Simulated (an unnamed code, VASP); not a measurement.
# Cu2Te: VASP beside the unnamed code

One calculation is typed for both programs; each brings its own data sets. How far apart do they land? The cell is generated by rule, not measured, and may not be a known phase. The cell is taken from a series of runs on this material, whose earlier steps may have relaxed, scaled, displaced or heated it; both programs get it as it stands.

Calculated with the unnamed code; plane waves, with VASP 6.6.1 beside it; PBEsol.

The structure was built from a prototype and need not be the compound's stable phase.

### Step 1. Set-up

It takes space group Aem2 (No. 39, orthorhombic). The conventional cell has a = 5.548 Å, b = 7.845 Å, c = 7.845 Å, α = 90.00°, β = 90.00°, γ = 90.00°. Te has 4 Cu at 2.41 to 2.42 Å nearest. Nearest to Cu lie 2 Te at 2.42 Å. Nearest to Cu lie 2 Te at 2.41 Å. Farther neighbours and most contacts between anions are not listed.

### Step 2. VASP: single point, PBEsol, pair 1

A single point takes one fixed geometry, so differences don't come from the geometry; what else differs is listed under the comparison.

Lines of VASP's logs that name or quote its potential files are left out.

The input, INCAR:

```
SYSTEM = Cu2Te
PREC = Accurate
ENCUT = 600
EDIFF = 1E-06
NELM = 120
ISMEAR = 0
SIGMA = 0.02
LREAL = .FALSE.
ALGO = Normal
GGA = PS
NBANDS = 34
LASPH = .TRUE.
LORBIT = 11
LWAVE = .FALSE.
LCHARG = .FALSE.
ISIF = 2
GGA_COMPAT = .FALSE.
EFERMI = MIDGAP
KPAR = 2
```

The input, POSCAR:

```
Cu2Te
1.0
    5.5475960802      0.0000000000      0.0000000000
    0.0000000000      5.5475960802      0.0000000000
    0.0000000000      0.0000000000      5.5475960802
Te Cu
2 4
Direct
    0.0000000000      0.0000000000      0.0000000000
    0.5000000000      0.5000000000      0.5000000000
    0.2029023198      0.2735488401      0.2735488401
    0.7500000000      0.7264511599      0.2264511599
    0.7500000000      0.2264511599      0.7264511599
    0.2970976802      0.7735488401      0.7735488401
```

The input, KPOINTS:

```
Automatic mesh
0
Gamma
4 4 4
0 0 0
```

Potentials, in the order of the species: Te and Cu (PBE family, release 64).

On the command line:

```
> mpirun -np 2 vasp_std
```

Numbers of over 12 decimals in the logs are rounded to 6 here.

Output:

```text
[banner, memory and clock lines left out]
running    2 mpi-ranks, on    1 nodes
 distrk:  each k-point on    1 cores,    2 groups
 distr:  one band on    1 cores,    1 groups

 POSCAR found type information on POSCAR TeCu
 POSCAR found :  2 types and       6 ions
|                                                                             |
|               ----> ADVICE to this user running VASP <----                  |
|                                                                             |
|     You enforced a specific xc type in the INCAR file but a different       |
|     [... a line on the potential file left out ...]
|     I HOPE YOU KNOW WHAT YOU ARE DOING!                                     |
|                                                                             |

 LDA part: xc-table for (Slater+PW92), standard interpolation
 POSCAR, INCAR and KPOINTS ok, starting setup
 FFT: planning ... GRIDC
 FFT: planning ... GRID_SOFT
 FFT: planning ... GRID
 WAVECAR not read
 entering main loop
       N       E                     dE             d eps       ncg     rms          rms(c)
DAV:   1     0.445342571983E+03    0.44534E+03   -0.24898E+04  1428   0.207E+03
DAV:   2     0.202249552958E+02   -0.42512E+03   -0.41501E+03  1428   0.397E+02
DAV:   3    -0.215928282443E+02   -0.41818E+02   -0.40440E+02  1842   0.165E+02
DAV:   4    -0.237406373358E+02   -0.21478E+01   -0.21310E+01  2248   0.375E+01
DAV:   5    -0.237648309193E+02   -0.24194E-01   -0.24169E-01  2204   0.449E+00    0.123E+01
DAV:   6    -0.234472371889E+02    0.31759E+00   -0.40335E+01  1960   0.109E+02    0.844E+00
DAV:   7    -0.217857615364E+02    0.16615E+01   -0.85511E+00  1692   0.616E+01    0.369E+00
DAV:   8    -0.218242174305E+02   -0.38456E-01   -0.90726E-01  2220   0.943E+00    0.193E+00
DAV:   9    -0.217999344929E+02    0.24283E-01   -0.86794E-02  2202   0.899E+00    0.514E-01
DAV:  10    -0.217985915132E+02    0.13430E-02   -0.21678E-02  1898   0.563E+00    0.246E-01
DAV:  11    -0.217989781736E+02   -0.38666E-03   -0.66833E-03  2076   0.992E-01    0.108E-01
DAV:  12    -0.217990316754E+02   -0.53502E-04   -0.85906E-04  1856   0.117E+00    0.441E-02
DAV:  13    -0.217990382696E+02   -0.65942E-05   -0.20053E-04  1906   0.644E-01    0.244E-02
DAV:  14    -0.217990422885E+02   -0.40189E-05   -0.42589E-05  2062   0.483E-02    0.190E-02
DAV:  15    -0.217990361912E+02    0.60973E-05   -0.13508E-05  2056   0.165E-01    0.105E-02
DAV:  16    -0.217990356789E+02    0.51229E-06   -0.77274E-06  1920   0.448E-02
   1 F= -.21799036E+02 E0= -.21799036E+02  d E =0.000000E+00
```

Hardware: 2 MPI ranks of AMD EPYC 9R45 (Zen 5), shared host.

From OUTCAR (step 2):

```text
ion  position               nearest neighbor table
   1  0.000  0.000  0.000-   4 2.41   5 2.41   3 2.42   6 2.42
   2  0.500  0.500  0.500-   4 2.41   5 2.41   3 2.42   6 2.42
   3  0.203  0.274  0.274-   1 2.42   2 2.42
   4  0.750  0.726  0.226-   1 2.41   2 2.41
   5  0.750  0.226  0.726-   1 2.41   2 2.41
   6  0.297  0.774  0.774-   1 2.42   2 2.42

  LATTYP: Found a simple cubic cell.
 ALAT       =     5.5475960802

 Subroutine GETGRP returns: Found  4 space group operations
 (whereof  2 operations were pure point group operations)

The static configuration has the point symmetry C_1h.
 The point group associated with its full space group is C_2v.

 Found     21 irreducible k-points:

   k-points           NKPTS =     21   k-points in BZ     NKDIM =     21   number of bands    NBANDS=     34

   dimension x,y,z NGX =    48 NGY =   48 NGZ =   48
   dimension x,y,z NGXF=    96 NGYF=   96 NGZF=   96

   ENCUT  =  600.0 eV  44.10 Ry    6.64 a.u.  11.08 11.08 11.08*2*pi/ulx,y,z

   NELECT =      56.0000    total number of electrons

 k-points in reciprocal lattice and weights: Automatic mesh
   0.00000000  0.00000000  0.00000000       0.016
   0.25000000  0.00000000  0.00000000       0.031
   0.00000000  0.25000000  0.00000000       0.062
   0.50000000  0.00000000  0.00000000       0.016
   0.00000000  0.50000000  0.00000000       0.031
   0.25000000  0.25000000  0.00000000       0.125
   0.00000000  0.25000000  0.25000000       0.031
   0.00000000 -0.25000000  0.25000000       0.031
   0.50000000  0.25000000  0.00000000       0.062
[...]
0.25000000  0.50000000  0.50000000       0.031
   0.50000000  0.50000000  0.50000000       0.016

 average (electrostatic) potential at core
       1 -91.3228       2 -91.3228       3 -67.4324       4 -67.4771       5 -67.4771
       6 -67.4324

 E-fermi :   2.8277

 k-point     1 :       0.0000    0.0000    0.0000
  band No.  band energies     occupation
    ...
     24       1.1674      2.00000
     25       1.2045      2.00000
     26       1.7464      2.00000
     27       1.8501      2.00000
     28       1.9002      2.00000
     29       3.7552      0.00000
     30       3.7564      0.00000
     31       3.8355      0.00000
     32       7.5788      0.00000
     33       7.6227      0.00000
    ...

 k-point     2 :       0.2500    0.0000    0.0000
  band No.  band energies     occupation
    ...
     24       1.1564      2.00000
     25       1.3676      2.00000
     26       1.5519      2.00000
     27       1.7350      2.00000
     28       1.7716      2.00000
     29       4.2109      0.00000
     30       4.6926      0.00000
     31       4.9197      0.00000
     32       6.4572      0.00000
     33       6.8674      0.00000
    ...

 k-point     3 :       0.0000    0.2500    0.0000
  band No.  band energies     occupation
    ...
     24       1.1922      2.00000
     25       1.3436      2.00000
     26       1.4196      2.00000
     27       1.7888      2.00000
     28       1.8231      2.00000
     29       4.1239      0.00000
     30       4.6549      0.00000
     31       4.9777      0.00000
     32       6.5748      0.00000
     33       6.8449      0.00000
    ...

  Total       -0.8230067     -0.6144048     -0.6144048      0.0000000     -0.2734095      0.0000000
  in kB       -7.7232387     -5.7656823     -5.7656823      0.0000000     -2.5657229      0.0000000
  external PRESSURE =      -6.4182011 kB  Pullay stress =       0.0000000 kB

  energy-cutoff  :      600.00
  volume of cell :      170.73
      direct lattice vectors                 reciprocal lattice vectors
     5.547596080  0.000000000  0.000000000     0.180258257  0.000000000  0.000000000
     0.000000000  5.547596080  0.000000000     0.000000000  0.180258257  0.000000000
     0.000000000  0.000000000  5.547596080     0.000000000  0.000000000  0.180258257

 POSITION                                       TOTAL-FORCE (eV/Angst)
 -----------------------------------------------------------------------------------
      0.00000      0.00000      0.00000         0.121942      0.006272      0.006272
      2.77380      2.77380      2.77380        -0.121942      0.006272      0.006272
      1.12562      1.51754      1.51754        -0.064114      0.026273      0.026273
      4.16070      4.03006      1.25626         0.000000     -0.032545     -0.032545
      4.16070      1.25626      4.03006         0.000000     -0.032545     -0.032545
      1.64818      4.29134      4.29134         0.064114      0.026273      0.026273
 -----------------------------------------------------------------------------------
    total drift:                                0.000000      0.000462      0.000462

  FREE ENERGIE OF THE ION-ELECTRON SYSTEM (eV)
  ---------------------------------------------------
  free  energy   TOTEN  =       -21.7990356789 eV

  energy  without entropy=      -21.7990356789  energy(sigma->0) =      -21.79903568

 total charge
# of ion       s       p       d       tot
------------------------------------------
    1        1.324   2.109   0.065   3.497
    2        1.324   2.109   0.065   3.497
    3        0.432   0.223   9.287   9.943
    4        0.439   0.231   9.285   9.955
    5        0.439   0.231   9.285   9.955
    6        0.432   0.223   9.287   9.943
--------------------------------------------------
tot          4.391   5.126  37.274  46.791

[... 3 further parts left out ...]
```

This run has no spin polarisation, so a moment on Cu, if there is one, isn't seen.

### Step 3. The unnamed code: single point, PBEsol, pair 1

The unnamed code runs on its default PAW (the set named soft_2) files.

The same cell, functional, mesh and smearing now go to the unnamed code, which takes its cutoff from its data sets.

The input, input.yaml:

```yaml
crystal:
  lattice:
    - [5.5475960802, 0.0, 0.0]
    - [0.0, 5.5475960802, 0.0]
    - [0.0, 0.0, 5.5475960802]
  atoms:
    - { symbol: Te, position: [0.0, 0.0, 0.0] }
    - { symbol: Te, position: [0.5, 0.5, 0.5] }
    - { symbol: Cu, position: [0.2029023198, 0.2735488401, 0.2735488401] }
    - { symbol: Cu, position: [0.75, 0.7264511599, 0.2264511599] }
    - { symbol: Cu, position: [0.75, 0.2264511599, 0.7264511599] }
    - { symbol: Cu, position: [0.2970976802, 0.7735488401, 0.7735488401] }
kpoints:
  mp_grid: { grid: [4, 4, 4] }
hamiltonian:
  xc: pbesol
scf:
  occupations: { method: gaussian, width: 0.02 }
output:
  forces: true
  stress: true
  eigenvalues: true
```

On the command line:

```
> dft run input.yaml --threads 8 --pin off --max-ram 14336MiB --backend cpu --events-out ev --progress --plain --runs-dir out
```

Output:

```text
Engine: dft, aarch64-unknown-linux-gnu
Pseudopotentials: kind: paw
Pseudopotential: Te, paw, valence charge 16, recommended cutoff 420 eV (normal), Te.paw
Pseudopotential: Cu, paw, valence charge 19, recommended cutoff 420 eV (normal), Cu.paw
Functional definition: PBEsol
  exchange = pbesol_x
  correlation = pbesol_c
Crystal: 6 atoms, lattice volume = 170.732 Å³
Basis set: ecut = 420 eV, 3287 PW (Γ), exchange–correlation on 80×80×80 points (8 copies of the dense FFT grid, shifted against one another)
Bands: 65, of which v1, the nominal top of the filled ones, is band 54 counted from 1 (53 counted from 0)
Symmetry: 4 space group operations
Space group: Aem2 (ITA 39), of the structure as read, at distance tolerance 5.5e-5 Å
k-points: 21 of 64 (time reversal used)
Non-local potential: Te, projectors of the file, l = 0: 2, l = 1: 2, l = 2: 2, l = 3: 2
Non-local potential: Cu, projectors of the file, l = 0: 3, l = 1: 2, l = 2: 3, l = 3: 1
PAW form: soft (Blöchl's): semilocal exchange-correlation on the pseudo side does not see the compensation charge
PAW frozen core: Te, regenerated for the run's functional, and the local potential with it (the file was generated under x = pbe(κ = 0.804, μ = 0.219515), c = pbe(β = 0.066725))
PAW frozen core: Cu, regenerated for the run's functional, and the local potential with it (the file was generated under x = pbe(κ = 0.804, μ = 0.219515), c = pbe(β = 0.066725))
PAW one-centre angular grid: Te, 590 points (default); XC on 64 Gauss nodes
PAW one-centre angular grid: Cu, 590 points (default); XC on 64 Gauss nodes
Initial density: superposition of atomic densities (neutral atoms: chi_scale 0, normalization atom), corrected by the library's trained network
Initial wavefunctions: pseudopotential atomic-orbital guess
Functional: x = pbesol(κ = 0.804, μ = 0.123457), c = pbesol(β = 0.046)
SCF iter   1: F=—  HF=-40155.523418 eV  |F-HF|=—  |Δ(HF+E_count)|=         —  Δρ=6.91e-3  dr2=5.59e-2  ethr=1.77e-3  ⟨swp⟩=6.7  Hψ=5491  notcnv=0  defer=9
preconditioner: auto → Resta (q_TF=auto, 2.528 Å⁻¹)  ε∞=9.4  [insulator: Δε(μ)=1.776 eV  Ē_g=7.346 eV  σ=0.020 eV  W_gap=1.00  n_scr=32 (ndim 8)  ℏωp=21.3 eV  f_vac=0.232  D(μ)=0.00/eV (n_scr^D=0)  ε∞_Penn≈9.4]
SCF iter   2: F=—  HF=-40155.519969 eV  |F-HF|=—  |Δ(HF+E_count)|=   3.45e-3  Δρ=5.50e-3  dr2=3.57e-2  ethr=5.17e-5  ⟨swp⟩=2.0  Hψ=2761  notcnv=0  defer=95
SCF iter   3: F=—  HF=-40155.511171 eV  |F-HF|=—  |Δ(HF+E_count)|=   8.80e-3  Δρ=1.51e-3  dr2=6.08e-3  ethr=3.31e-5  ⟨swp⟩=2.0  Hψ=1937  notcnv=0  defer=53
automatic band count: iteration 3 solves 63 bands in place of 65: the levels show a gap, and the empty bands left out lie too high to hold charge; the band table lists the bands solved (type scf.n_extra_bands for more)
SCF iter   4: F=—  HF=-40155.510356 eV  |F-HF|=—  |Δ(HF+E_count)|=   8.15e-4  Δρ=3.94e-4  dr2=5.98e-4  ethr=5.63e-6  ⟨swp⟩=2.0  Hψ=1993  notcnv=0  defer=53
SCF iter   5: F=—  HF=-40155.510484 eV  |F-HF|=—  |Δ(HF+E_count)|=   1.28e-4  Δρ=2.85e-4  dr2=1.22e-4  ethr=5.54e-7  ⟨swp⟩=2.0  Hψ=1856  notcnv=0  defer=53
SCF iter   6: F=—  HF=-40155.510564 eV  |F-HF|=—  |Δ(HF+E_count)|=   8.01e-5  Δρ=4.65e-4  dr2=2.37e-4  ethr=1.13e-7  ⟨swp⟩=2.0  Hψ=2404  notcnv=0  defer=53
SCF iter   7: F=—  HF=-40155.510531 eV  |F-HF|=—  |Δ(HF+E_count)|=   3.31e-5  Δρ=1.69e-4  dr2=3.40e-5  ethr=1.13e-7  ⟨swp⟩=2.0  Hψ=1729  notcnv=0  defer=53
SCF iter   8: F=—  HF=-40155.510511 eV  |F-HF|=—  |Δ(HF+E_count)|=   1.97e-5  Δρ=3.22e-5  dr2=1.72e-6  ethr=3.15e-8  ⟨swp⟩=2.0  Hψ=1786  notcnv=0  defer=53
SCF iter   9: F=-40155.510512 eV  HF=-40155.510512 eV  |F-HF|=6.90e-9  |Δ(HF+E_count)|=   4.82e-7  Δρ=5.47e-6  dr2=5.85e-8  ethr=9.26e-11  ⟨swp⟩=8.6  Hψ=6263  notcnv=0
SCF 1 converged in 9 iterations: F = -40155.510512 eV  dr2 = 5.85e-8
  greatest PAW one-centre occupation: 1.000 electrons in one spin orbital (limit 2), on the Cu atom at site 5 (counted from 0), in its partial waves of l = 0
SCF converged after 9 iterations
Free energy (F): -40155.510512 eV
Harris-Foulkes:  -40155.510512 eV  (|F-HF|=6.90e-9)
Internal energy: -40155.510512 eV  (E = F + TS)
E sigma→0 (E₀):  -40155.510512 eV
Fermi energy:    6.471465 eV
--- Per-component energies (eV) ---
  E_band       = -2751.342480
  E_kinetic    = 1564.351867
  E_local      = -26222.101845  (includes V_loc(G=0)·N_el)
  E_nonlocal   = 992.816819
  E_hartree    = 12099.975745
  E_xc         = -592.551685
  E_vxc        = -656.243623  (∫ρ·V_xc dr)
  E_paw        = -15713.965956  (= ΣΔE_a)
  E_vpaw       = -2630.109360  (= ΣTr[D̂ρ^β])
  E_aug_tail   = 0.000707  (compensation charges beyond the density's cutoff)
  E_ewald      = -12285.610603
  E_core_change = 1.574439  (= ΣΔE_core)
  E_smearing   = -0.000000  (= −TS)
  E_closure    = -0.000000  (closes the sum)
  Σ components = -40155.510512   (vs F -40155.510512, Δ=0.00e0)
--- Forces (eV/Å), atoms counted from 1 ---
  atom   1  Te     0.12211371     0.00626544     0.00626544
  atom   2  Te    -0.12211371     0.00626544     0.00626544
  atom   3  Cu    -0.06106374     0.02558390     0.02558390
  atom   4  Cu     0.00000000    -0.03185203    -0.03185203
  atom   5  Cu     0.00000000    -0.03185203    -0.03185203
  atom   6  Cu     0.06106374     0.02558390     0.02558390
  max |Σ_I F_I| component: 5.38e-6 eV/Å
--- Stress (GPa, compression-positive) ---
       -0.975059      -0.000000       0.000000
       -0.000000      -0.774833      -0.257563
        0.000000      -0.257563      -0.774833
  P = ⅓ Tr σ = -0.8416 GPa (-8.416 kbar)
--- Band table (eV; the first three rows and the last of 21) ---
  k-point 0: bands = [... 50 lower, 4.8633, 5.3977, 5.4993, 5.5500, 7.3930, 7.3937, 7.4736, 11.2251, ... 5 higher]
  k-point 1: bands = [... 50 lower, 4.9938, 5.0691, 5.4389, 5.4734, 7.7622, 8.2888, 8.6164, 10.2134, ... 5 higher]
  k-point 2: bands = [... 50 lower, 5.3038, 5.3038, 5.3197, 5.3197, 8.7177, 8.7177, 9.8234, 9.8234, ... 5 higher]
  k-point 20: bands = [... 50 lower, 4.8181, 5.0438, 5.0526, 5.1143, 9.5804, 9.5813, 9.6726, 10.9124, ... 5 higher]
```

Elapsed: 2.8 s, on 8 threads of Arm Neoverse V2, shared host; peak memory 0.76 GiB.

The run ends at a pressure of -0.84 GPa, with forces up to 0.12 eV/Å.

### Step 4. Comparison

Known differences besides the potentials themselves: the data sets hold 108 valence electrons in the unnamed code (on its default PAW (the set named soft_2) files) and 56 in VASP; the cutoff is 420 eV in the unnamed code and 600 eV in VASP; the unnamed code makes its cores anew for this functional, VASP keeps those of its PBE data sets. Total energies have different zeros and are not compared.

Both answers:

| quantity | unnamed code | VASP | difference |
| --- | --- | --- | --- |
| pressure (GPa) | -0.84 | -0.64 | -0.20 |
| gap on the k mesh (eV) | 1.843 | 1.855 | -0.012 |

Forces (eV/Å; atoms numbered as in POSCAR):

| atom | unnamed code x, y, z | VASP x, y, z |
| --- | --- | --- |
| Te1 | 0.122, 0.006, 0.006 | 0.122, 0.006, 0.006 |
| Te2 | -0.122, 0.006, 0.006 | -0.122, 0.006, 0.006 |
| Cu3 | -0.061, 0.026, 0.026 | -0.064, 0.026, 0.026 |
| Cu4 | 0.000, -0.032, -0.032 | 0.000, -0.033, -0.033 |
| Cu5 | 0.000, -0.032, -0.032 | 0.000, -0.033, -0.033 |
| Cu6 | 0.061, 0.026, 0.026 | 0.064, 0.026, 0.026 |

The forces differ by 1.1 meV/Å r.m.s., which is 2.2 % of the r.m.s. force of 0.050 eV/Å (both taken over all components). A gap on the mesh is an upper bound, since the band edges may lie between its points.

### Step 5. VASP: single point, PBEsol, pair 2

A single point takes one fixed geometry, so differences don't come from the geometry; what else differs is listed under the comparison.

INCAR is that of step 2.

The input, POSCAR:

```
Cu2Te
1.0
    5.5475960802      0.0000000000      0.0000000000
    0.0000000000      5.5475960802      0.0000000000
    0.0000000000      0.0000000000      5.5475960802
Te Cu
2 4
Direct
    0.0000000000      0.0000000000      0.0000000000
    0.5000000000      0.5000000000      0.5000000000
    0.1837688873      0.2831155564      0.2831155564
    0.7500000000      0.7168844436      0.2168844436
    0.7500000000      0.2168844436      0.7168844436
    0.3162311127      0.7831155564      0.7831155564
```

KPOINTS is that of step 2.

On the command line:

```
> mpirun -np 2 vasp_std
```

Output:

```text
[banner, memory and clock lines left out]
running    2 mpi-ranks, on    1 nodes
[...]
[... a notice as in an earlier step ...]

 LDA part: xc-table for (Slater+PW92), standard interpolation
 POSCAR, INCAR and KPOINTS ok, starting setup
[...]
entering main loop
       N       E                     dE             d eps       ncg     rms          rms(c)
DAV:   1     0.445567326194E+03    0.44557E+03   -0.24879E+04  1428   0.207E+03
DAV:   2     0.193956903698E+02   -0.42617E+03   -0.41702E+03  1428   0.398E+02
DAV:   3    -0.217395771342E+02   -0.41135E+02   -0.39900E+02  1894   0.165E+02
DAV:   4    -0.237899830036E+02   -0.20504E+01   -0.20349E+01  2240   0.379E+01
[...]
DAV:  15    -0.218270488159E+02    0.52805E-05   -0.25328E-05  2350   0.137E-01    0.829E-03
DAV:  16    -0.218270479604E+02    0.85556E-06   -0.10630E-05  1984   0.108E-01    0.594E-03
DAV:  17    -0.218270483460E+02   -0.38563E-06   -0.58514E-06  1338   0.302E-02
   1 F= -.21827048E+02 E0= -.21827048E+02  d E =0.000000E+00
```

Parts of OUTCAR (step 5):

```text
  Total       -1.8618966     -1.4475542     -1.4475542      0.0000000     -0.4894629      0.0000000
  in kB      -17.4723626    -13.5841017    -13.5841017      0.0000000     -4.5932058      0.0000000
  external PRESSURE =     -14.8801886 kB  Pullay stress =       0.0000000 kB

 POSITION                                       TOTAL-FORCE (eV/Angst)
 -----------------------------------------------------------------------------------
      0.00000      0.00000      0.00000         0.220042      0.015236      0.015236
      2.77380      2.77380      2.77380        -0.220042      0.015236      0.015236
      1.01948      1.57061      1.57061        -0.072331      0.022482      0.022482
      4.16070      3.97699      1.20319        -0.000000     -0.037717     -0.037717
      4.16070      1.20319      3.97699        -0.000000     -0.037717     -0.037717
      1.75432      4.34441      4.34441         0.072331      0.022482      0.022482
 -----------------------------------------------------------------------------------
    total drift:                                0.000000      0.000686      0.000685

  FREE ENERGIE OF THE ION-ELECTRON SYSTEM (eV)
  ---------------------------------------------------
  free  energy   TOTEN  =       -21.8270483460 eV

  energy  without entropy=      -21.8270483460  energy(sigma->0) =      -21.82704835

[... 2 parts as in an earlier step ...]

[... 1 further part left out ...]
[key lines of the parts left out:]
E-fermi :   2.8134
```

The run ends at a pressure of -1.49 GPa, with forces up to 0.22 eV/Å.

(Continued in part 2 of 2.)

[Lines on the potential files, build, host, timing and source positions are cut from VASP's logs without a mark.]

[Logs are printed without paths, hosts, clocks, repeated set-up lines and the standing remarks that a program may print on its own settings, such as how far it seeks lower states.]

[Hosts, paths, dates, database ids (printed as entryN), source tags and the programs' standing remarks are cut or masked in the printed files.]

[VASP runs that did not converge can be left out without a line of their own.]
